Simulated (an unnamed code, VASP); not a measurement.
# C2Cl (graphene under Cl-CC-Cl chair, AC) in two plane-wave programs, part 2 of 2

One calculation is typed for both programs; each brings its own data sets. How far apart do they land? Of the first pair: The structure shown is the start of the unnamed-code relaxation below; VASP solves that cell, so the two are compared at the walk's first step.

VASP 6.6.1 and the unnamed code.

So far: Starting point; the unnamed code: relaxation, PBE with D3(BJ); VASP: single point, PBE with D3(BJ), start cell, pair 1.

## (3) VASP: single point, PBE with D3(BJ), start cell, pair 1 (continued)

Level of this step: PBE with D3(BJ); plane waves and PAW (C, Cl) (VASP).

Numbers of over 12 decimals in the logs are rounded to 6 here.

OUTCAR, selected parts (step 3):

```text
ion  position               nearest neighbor table
   1  0.667  0.333  0.420-   2 1.44   2 1.44   2 1.44
   2  0.333  0.667  0.420-   1 1.44   1 1.44   1 1.44
   3  0.333  0.667  0.530-   4 1.52   4 1.52   4 1.52   5 1.78
   4  0.000  0.000  0.541-   3 1.52   3 1.52   3 1.52   6 1.78
   5  0.333  0.667  0.491-   3 1.78
   6  0.000  0.000  0.580-   4 1.78

  LATTYP: Found a hexagonal cell.
 ALAT       =     2.4875000000
 C/A-ratio  =    18.3283083417

 Subroutine GETGRP returns: Found  6 space group operations
 (whereof  6 operations were pure point group operations)

The static configuration has the point symmetry C_3v.

 Found     37 irreducible k-points:

   k-points           NKPTS =     37   k-points in BZ     NKDIM =     37   number of bands    NBANDS=     21

   dimension x,y,z NGX =    20 NGY =   20 NGZ =  350
   dimension x,y,z NGXF=    40 NGYF=   40 NGZF=  700

   ENCUT  =  520.0 eV  38.22 Ry    6.18 a.u.   4.63  4.63 84.77*2*pi/ulx,y,z

   NELECT =      30.0000    total number of electrons

 k-points in reciprocal lattice and weights: Automatic mesh
   0.00000000  0.00000000  0.00000000       0.003
   0.05555556 -0.00000000  0.00000000       0.019
   0.11111111 -0.00000000  0.00000000       0.019
   0.16666667 -0.00000000  0.00000000       0.019
   0.22222222 -0.00000000  0.00000000       0.019
   0.27777778 -0.00000000  0.00000000       0.019
   0.33333333 -0.00000000  0.00000000       0.019
   0.38888889  0.00000000  0.00000000       0.019
   0.44444444 -0.00000000  0.00000000       0.019
[...]
0.33333333  0.27777778  0.00000000       0.037
   0.33333333  0.33333333  0.00000000       0.006

 dipolmoment           0.000000      0.000000     -0.011546 electrons x Angstroem

 average (electrostatic) potential at core
       1 -56.7326       2 -56.7362       3 -58.8057       4 -58.8015       5 -98.4784
       6 -98.4878

 E-fermi :  -0.5418

 k-point     1 :       0.0000    0.0000    0.0000
  band No.  band energies     occupation
    ...
      8      -5.1155      2.00000
      9      -5.1155      2.00000
     10      -4.3138      2.00000
     11      -4.3138      2.00000
     12      -1.9796      2.00000
     13      -0.1105      0.00036
     14      -0.1105      0.00036
     15       0.6851      0.00000
     16       0.6851      0.00000
     17       1.5193      0.00000
    ...

 k-point     2 :       0.0556   -0.0000    0.0000
  band No.  band energies     occupation
    ...
      9      -5.2757      2.00000
     10      -4.6094      2.00000
     11      -4.4661      2.00000
     12      -1.9074      2.00000
     13      -0.6206      1.65736
     14      -0.2012      0.00220
     15       0.2750      0.00000
     16       0.5699      0.00000
     17       1.6573      0.00000
     18       2.5567      0.00000
    ...

 k-point     3 :       0.1111   -0.0000    0.0000
  band No.  band energies     occupation
    ...
     10      -5.4200      2.00000
     11      -4.8707      2.00000
     12      -1.8462      2.00000
     13      -1.7359      2.00000
     14      -0.7156      1.93999
     15      -0.4690      0.37823
     16       0.2569      0.00000
     17       1.9141      0.00000
     18       2.8452      0.00000
     19       3.1008      0.00000
    ...

 Edisp (eV)   -1.19838

  Total      18.17306    18.17306     3.47860     0.00000     0.00000     0.00000
  in kB     119.17810   119.17808    22.81251     0.00000     0.00000     0.00000
  external pressure =       87.06 kB  Pullay stress =        0.00 kB

  energy-cutoff  :      520.00
  volume of cell :      244.31
      direct lattice vectors                 reciprocal lattice vectors
     2.487500000  0.000000000  0.000000000     0.402010050  0.232100631  0.000000000
    -1.243750000  2.154238000  0.000000000     0.000000000  0.464201263  0.000000000
     0.000000000  0.000000000 45.591667000     0.000000000  0.000000000  0.021933833

 POSITION                                       TOTAL-FORCE (eV/Angst)
 -----------------------------------------------------------------------------------
      1.24375      0.71808     19.15000        -0.000000      0.000000     -0.030598
      0.00000      1.43616     19.15000         0.000000     -0.000000     -0.026345
      0.00000      1.43616     24.15500        -0.000000      0.000000      1.996057
      0.00000      0.00000     24.66167         0.000000      0.000000     -2.059330
      0.00000      1.43616     22.37500        -0.000000      0.000000     -0.985032
      0.00000      0.00000     26.44167         0.000000      0.000000      1.105247
 -----------------------------------------------------------------------------------
    total drift:                                0.000000     -0.000364     -0.000056

  FREE ENERGIE OF THE ION-ELECTRON SYSTEM (eV)
  ---------------------------------------------------
  free  energy   TOTEN  =       -35.7144398099 eV

  energy  without entropy=      -35.7049715882  energy(sigma->0) =      -35.70970570

 vacuum level on the upper side and lower side of the slab         2.717         3.117

 total charge
# of ion       s       p       d       tot
------------------------------------------
    1        0.856   1.763   0.000   2.619
    2        0.856   1.763   0.000   2.619
    3        0.835   1.705   0.000   2.540
    4        0.835   1.706   0.000   2.540
    5        1.647   3.533   0.000   5.181
    6        1.646   3.534   0.000   5.180
--------------------------------------------------
tot          6.675  14.004   0.000  20.679

[... 3 further parts left out ...]
```

## (4) Differences

Known differences besides the potentials themselves: the unnamed code cuts the interaction across the vacuum, VASP repeats the sheet with a dipole correction (LDIPOL); the cutoff is 420 eV in the unnamed code and 520 eV in VASP. Total energies have different zeros and are not compared.

Forces (eV/Å; atoms numbered as in POSCAR):

```
atom       unnamed x, y, z          VASP x, y, z
  C1  0.000, 0.000, -0.031  0.000, 0.000, -0.031
  C2  0.000, 0.000, -0.026  0.000, 0.000, -0.026
  C3   0.000, 0.000, 2.151   0.000, 0.000, 1.996
  C4  0.000, 0.000, -2.213  0.000, 0.000, -2.059
 Cl5  0.000, 0.000, -1.120  0.000, 0.000, -0.985
 Cl6   0.000, 0.000, 1.240   0.000, 0.000, 1.105
```

The forces differ by 68 meV/Å r.m.s., which is 9.0 % of the r.m.s. force of 0.761 eV/Å (both taken over all components). Where the cell holds vacuum, a pressure given here is an average over it and none of the material.

## (5) the unnamed code: relaxation, PBE with D3(BJ)

This run makes the geometry at which the two programs are then compared.

The structure compared here is the end of the unnamed-code relaxation.

This is the run of step 2 again, met here at its other cell.

## (6) VASP: single point, PBE with D3(BJ), relaxed cell, pair 2

The same cell, functional, mesh and smearing now go to VASP, with its own data sets.

The input, INCAR:

```
SYSTEM = C2Cl
PREC = Accurate
ENCUT = 520
EDIFF = 1E-06
NELM = 120
ISMEAR = -1
SIGMA = 0.05
LREAL = .FALSE.
ALGO = Normal
GGA = PE
IVDW = 12
NBANDS = 21
LORBIT = 11
LWAVE = .FALSE.
LCHARG = .FALSE.
ISIF = 2
LDIPOL = .TRUE.
IDIPOL = 3
DIPOL = 0.5 0.5 0.497
LVHAR = .TRUE.
LASPH = .TRUE.
GGA_COMPAT = .FALSE.
NELMDL = -8
KPAR = 2
```

The input, POSCAR:

```
C2Cl
1.0
    2.6868951133      0.0000000000      0.0000000000
   -1.3434475566      2.3269194254      0.0000000000
    0.0000000000      0.0000000000     45.5916666680
C Cl
4 2
Direct
    0.6666666667      0.3333333333      0.4210227493
    0.3333333333      0.6666666667      0.4210257785
    0.3333333333      0.6666666667      0.5294752339
    0.0000000000      0.0000000000      0.5402064313
    0.3333333333      0.6666666667      0.4910710917
    0.0000000000      0.0000000000      0.5787377392
```

The input, KPOINTS:

```
Automatic mesh
0
Gamma
18 18 1
0 0 0
```

Potentials, in the order of the species: C and Cl (PBE family, release 64).

Launch:

```sh
$ mpirun -np 2 vasp_std
```

What it wrote:

```text
[... set-up lines as in an earlier step ...]
 entering main loop
       N       E                     dE             d eps       ncg     rms          rms(c)
DAV:   1     0.288966221083E+03    0.28897E+03   -0.11082E+04  1610   0.108E+03
DAV:   2     0.426020628862E+01   -0.28471E+03   -0.26205E+03  2463   0.225E+02
DAV:   3    -0.361753436950E+02   -0.40436E+02   -0.39971E+02  2051   0.104E+02
DAV:   4    -0.372967718823E+02   -0.11214E+01   -0.11037E+01  2103   0.205E+01
[...]
DAV:  39    -0.360136667301E+02   -0.17080E-05   -0.13390E-07  1596   0.215E-03    0.168E-03
DAV:  40    -0.360136692807E+02   -0.25506E-05   -0.19569E-07  1549   0.309E-03    0.631E-04
DAV:  41    -0.360136700531E+02   -0.77238E-06   -0.58061E-08  1568   0.148E-03
   1 F= -.37061973E+02 E0= -.37059235E+02  d E =-.547586E-02
```

Parts of OUTCAR (step 6):

```text
 Edisp (eV)   -1.04830

  Total       0.00031     0.00031    -0.46148     0.00000    -0.00000     0.00000
  in kB       0.00176     0.00176    -2.59383     0.00000    -0.00000     0.00000
  external pressure =       -0.86 kB  Pullay stress =        0.00 kB

 POSITION                                       TOTAL-FORCE (eV/Angst)
 -----------------------------------------------------------------------------------
      1.34345      0.77564     19.19513         0.000000     -0.000000     -0.000166
     -0.00000      1.55128     19.19527        -0.000000     -0.000000     -0.001770
     -0.00000      1.55128     24.13966        -0.000000      0.000000     -0.121899
      0.00000      0.00000     24.62891        -0.000000     -0.000000      0.115996
     -0.00000      1.55128     22.38875         0.000000      0.000000      0.125444
      0.00000      0.00000     26.38562        -0.000000     -0.000000     -0.117605
 -----------------------------------------------------------------------------------
    total drift:                                0.000000     -0.000000     -0.000483

  FREE ENERGIE OF THE ION-ELECTRON SYSTEM (eV)
  ---------------------------------------------------
  free  energy   TOTEN  =       -37.0619729292 eV

  energy  without entropy=      -37.0564970711  energy(sigma->0) =      -37.05923500

[... 1 part as in an earlier step ...]

[... 2 further parts left out ...]
[key lines of the parts left out:]
E-fermi :  -0.9889
```

## (7) Comparison

Forces (eV/Å; atoms numbered as in POSCAR):

```
atom      unnamed x, y, z          VASP x, y, z
  C1  0.000, 0.000, 0.000   0.000, 0.000, 0.000
  C2  0.000, 0.000, 0.000  0.000, 0.000, -0.002
  C3  0.000, 0.000, 0.000  0.000, 0.000, -0.122
  C4  0.000, 0.000, 0.000   0.000, 0.000, 0.116
 Cl5  0.000, 0.000, 0.000   0.000, 0.000, 0.125
 Cl6  0.000, 0.000, 0.000  0.000, 0.000, -0.118
```

The forces differ by 57 meV/Å r.m.s., where the r.m.s. force is 0.000 eV/Å in the unnamed code and 0.057 eV/Å in VASP: the atoms lie near their places of rest in the unnamed code, so a percentage would say little (all taken over all components). Where the cell holds vacuum, a pressure given here is an average over it and none of the material.

## (8) What came out

```
r.m.s. force difference (single point, PBE with D3(BJ), start cell, pair 1)   : 9.0 % of the r.m.s. force
r.m.s. force difference (single point, PBE with D3(BJ), relaxed cell, pair 2) : 57 meV/Å
```

In words: The r.m.s. force difference is 57 meV/Å (single point, PBE with D3(BJ), relaxed cell, pair 2), beyond the 12 meV/Å picked in this series as the mark of a large difference. What causes the difference of the single point, PBE with D3(BJ), start cell, pair 1 pair stays open here. What causes the difference of the single point, PBE with D3(BJ), relaxed cell, pair 2 pair stays open here. How closely two codes agree says nothing of how well the functional describes the real material.

[Lines on the potential files, build, host, timing and source positions are cut from VASP's logs without a mark.]

[Logs are printed without paths, hosts, clocks, repeated set-up lines and the standing remarks that a program may print on its own settings, such as how far it seeks lower states.]

[Hosts, paths, dates, database ids (printed as entryN), source tags and the programs' standing remarks are cut or masked in the printed files.]

[VASP runs that did not converge can be left out without a line of their own.]
